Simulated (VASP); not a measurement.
All values below come from B3LYP hybrid, VASP's PBE PAW potentials (set 64) (plane waves; VASP 6.6.1).

VASP ran on this input.

INCAR:
```
AEXX = 0.2
ENCUT = 300
LCHARG = .False.
EDIFF = 1E-6
SYSTEM = CdSe
LREAL = .False.   ! projection in real space or not
GGA = B3
LASPH = .True.
ISMEAR = 0
AGGAX = 0.72
PRECFOCK = Fast
ALDAC = 0.19
PREC = Accurate
NELM = 100
ISIF = 2
ISYM = 3
SIGMA = 0.01
HFRCUT = -1
LHFCALC = .True.
LWAVE = .False.
AGGAC = 0.81
ALGO = Normal   ! blocked Davidson
LMAXMIX = 4   ! l cut-off of mixed one-centre charges
```

**POSCAR**
```
CdSe
1.0
  0.0000000000   3.0493920000   3.0493920000
  3.0493920000   0.0000000000   3.0493920000
  3.0493920000   3.0493920000   0.0000000000
Cd Se
1 1
Direct
  0.0000000000   0.0000000000   0.0000000000
  0.7500000000   0.7500000000   0.7500000000
```

File KPOINTS:
```
Automatic mesh
0
Gamma
 4 4 4
0 0 0
```

POTCAR, in this order: Cd Se (PBE.64 set). Program: vasp_std.

The run wrote:

### OSZICAR
```
       N       E                     dE             d eps       ncg     rms          rms(c)
DAV:   1    -0.138430312854E+04   -0.13843E+04   -0.70727E+03   216   0.794E+02
DAV:   2    -0.145678092319E+04   -0.72478E+02   -0.69977E+02   258   0.226E+02
DAV:   3    -0.145916071923E+04   -0.23798E+01   -0.23764E+01   228   0.412E+01
DAV:   4    -0.145917280690E+04   -0.12088E-01   -0.12086E-01   248   0.282E+00
DAV:   5    -0.657069576344E+01    0.14526E+04   -0.66066E+00   208   0.349E+01    0.753E+00
DAV:   6    -0.610459257263E+01    0.46610E+00   -0.78557E-01   213   0.745E+00    0.507E+00
DAV:   7    -0.608973494841E+01    0.14858E-01   -0.28720E-01   223   0.365E+00    0.336E+00
DAV:   8    -0.609644238268E+01   -0.67074E-02   -0.25785E-02   233   0.122E+00    0.194E+00
DAV:   9    -0.609436002422E+01    0.20824E-02   -0.97711E-04   223   0.340E-01    0.107E+00
DAV:  10    -0.609348802156E+01    0.87200E-03   -0.77903E-04   223   0.202E-01    0.587E-01
DAV:  11    -0.609328403866E+01    0.20398E-03   -0.22669E-04   233   0.107E-01    0.329E-01
DAV:  12    -0.609322634158E+01    0.57697E-04   -0.49171E-05   218   0.626E-02    0.188E-01
DAV:  13    -0.609321057041E+01    0.15771E-04   -0.16502E-05   223   0.400E-02    0.108E-01
DAV:  14    -0.609320797653E+01    0.25939E-05   -0.65008E-06   218   0.253E-02    0.621E-02
DAV:  15    -0.609320849339E+01   -0.51686E-06   -0.24044E-06   218   0.152E-02
   1 F= -.60932085E+01 E0= -.60932085E+01  d E =-.257656E-38
```

File OUTCAR:
```
------------------------ aborting loop because EDIFF is reached ----------------------------------------
  FORCE on cell =-STRESS in cart. coord.  units (eV):
  Direction    XX          YY          ZZ          XY          YZ          ZX
  --------------------------------------------------------------------------------------
  Total        1.4043110      1.4043110      1.4043110      0.0000000      0.0000000      0.0000000
  in kB       39.6738281     39.6738281     39.6738281      0.0000000      0.0000000      0.0000000
  external PRESSURE =      39.6738281 kB  Pullay stress =       0.0000000 kB
  volume of cell :       56.71
      direct lattice vectors                 reciprocal lattice vectors
     0.000000000  3.049392000  3.049392000    -0.163967112  0.163967112  0.163967112
     3.049392000  0.000000000  3.049392000     0.163967112 -0.163967112  0.163967112
     3.049392000  3.049392000  0.000000000     0.163967112  0.163967112 -0.163967112
  FREE ENERGIE OF THE ION-ELECTRON SYSTEM (eV)
  ---------------------------------------------------
  free  energy   TOTEN  =        -6.0932084934 eV

  energy  without entropy=       -6.0932084934  energy(sigma->0) =       -6.09320849

  exchange ACFDT corr.  =         0.00000000  see jH, gK, PRB 81, 115126
```
(Selected blocks of OUTCAR.)

### OUTCAR
```
 val. band max:        0.3304130812   @ k =   0.0000   0.0000   0.0000

 cond. band min:       2.1424634338   @ k =   0.0000   0.0000   0.0000


 Fermi energy:         0.4201859166

 k-point     1 :       0.0000    0.0000    0.0000
  band No.  band energies     occupation
      1     -13.1977      2.00000
      2      -8.6493      2.00000
      3      -8.6493      2.00000
      4      -8.6492      2.00000
      5      -8.2873      2.00000
      6      -8.2873      2.00000
      7       0.3304      2.00000
      8       0.3304      2.00000
      9       0.3304      2.00000
     10       2.1425      0.00000
     11       7.6692      0.00000
     12       7.6692      0.00000
     13       7.6692      0.00000

 k-point     2 :       0.2500    0.0000    0.0000
  band No.  band energies     occupation
      1     -12.9928      2.00000
      2      -8.5970      2.00000
      3      -8.5970      2.00000
      4      -8.4223      2.00000
      5      -8.2862      2.00000
      6      -8.2861      2.00000
      7      -2.4415      2.00000
      8      -0.0903      2.00000
      9      -0.0903      2.00000
     10       3.8873      0.00000
     11       7.7148      0.00000
     12       8.2045      0.00000
     13       8.2045      0.00000

 k-point     3 :       0.5000    0.0000    0.0000
  band No.  band energies     occupation
      1     -12.8078      2.00000
      2      -8.5583      2.00000
      3      -8.5583      2.00000
      4      -8.2671      2.00000
      5      -8.2669      2.00000
      6      -7.9712      2.00000
      7      -4.2869      2.00000
      8      -0.4584      2.00000
      9      -0.4584      2.00000
     10       4.0122      0.00000
     11       8.1873      0.00000
     12       8.1873      0.00000
     13       9.2405      0.00000

 k-point     4 :       0.2500    0.2500    0.0000
  band No.  band energies     occupation
      1     -12.9255      2.00000
      2      -8.5341      2.00000
      3      -8.5341      2.00000
...
```

At this cut-off the stress carries a Pulay error, which pulls relaxed volumes low.

The structure comes from a computed database's CdSe entry; how it stands against other phases isn't given here. The cell was not relaxed at this level. The k-mesh is coarse (spacing up to 0.45 per Å, 2π included), so the numbers may not be converged in it. The run is one of a series of settings (AEXX = 0.2, AGGAC = 0.81, AGGAX = 0.72, ALDAC = 0.19, GGA = B3, HFRCUT = -1, ISYM = 3, LHFCALC = .TRUE., PRECFOCK = Fast, KPOINTS 4×4×4 Γ-centred mesh against the base run), some of them coarse on purpose.
